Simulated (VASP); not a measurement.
Write the native input for VASP 6.6.1 that does the following.

```
Task                   : single point
Functional             : PBE
Dispersion             : D3(BJ)
Potentials or basis    : VASP PAW PBE potentials, release 64 (Rb_sv, Te)
Cutoff                 : 520 eV
k mesh                 : 8 × 8 × 4
Occupations            : gaussian, width 0.1 eV
Spin                   : no spin polarisation
Dipole correction      : no
Further INCAR settings : ALGO = Normal; EDIFF = 1e-06; NBANDS = 24
```

The structure of RbTe4 lies in POSCAR:

```
RbTe4
1.0
    4.3480951112      0.0000000000      0.0000000000
    0.0000000000      4.3480951112      0.0000000000
    0.0000000000      0.0000000000      9.7509707172
Rb Te
1 4
Direct
    0.5000000000      0.5000000000      0.0000000000
    0.5000000000      0.0000000000      0.6892188900
    0.0000000000      0.5000000000      0.6892188900
    0.5000000000      0.0000000000      0.3107811100
    0.0000000000      0.5000000000      0.3107811100
```

The cell was built by a generator and needn't be a form met in nature.

The input as run:

INCAR

```
SYSTEM = RbTe4
PREC = Accurate
ENCUT = 520
EDIFF = 1E-6
ISMEAR = 0
SIGMA = 0.1
LREAL = .FALSE.
LASPH = .TRUE.
NELM = 60
ALGO = Normal
ISIF = 2
LWAVE = .FALSE.
LCHARG = .FALSE.
GGA = PE
IVDW = 12
NBANDS = 24
```

KPOINTS

```
Automatic mesh
0
G
  8 8 4
  0 0 0
```

Potentials or basis: VASP PAW PBE potentials, release 64 (Rb_sv, Te).

Launch:

```bash
$ cat potpaw_PBE.64/Rb_sv/POTCAR potpaw_PBE.64/Te/POTCAR > POTCAR
$ mpirun -np 1 vasp_std > vasp.out
```

Results of the run:

```json
{
  "Pressure": "0.0 GPa",
  "Band gap on the k mesh": "none (metal or under the smearing width)",
  "Dispersion energy per atom": "-0.362 eV"
}
```

Caveat: pairwise dispersion overbinds metals, which lowers pressure and volume.

It took 3.1 min on 1 thread of Intel(R) Xeon(R) Platinum 8488C (Sapphire Rapids), with other jobs on the host, peak memory 0.37 GiB.
